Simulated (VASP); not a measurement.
A 78-atom supercell of Al₂O₃ (corundum) holds Al vacancy with a neighbouring O vacancy in charge state -1. It is relaxed twice, with the total moment held at 0 and at 2 μB. All values below come from PBE GGA, VASP's PBE PAW potentials (set 64) (plane waves; VASP 6.6.1). Numerical set-up: PREC = Normal, LREAL = Auto, ISYM = 0, NELECT = 376.0, EDIFF = 1E-5, 400 eV cut-off, 1×1×1 Γ-centred mesh, Gaussian smearing of 0.050 eV, potentials Al O.

The cell is charged, with a uniform compensating background. The supercell is sampled at Γ alone, which is coarse: total energies, pressure and levels can be off, energies of defects by several tenths of an eV.

Task: Which spin state lies lower, and by how much?

Result: The state with 0 μB lies lower, by 2.79 eV.

The cell is a supercell with a defect, built from Al2O3 (corundum).
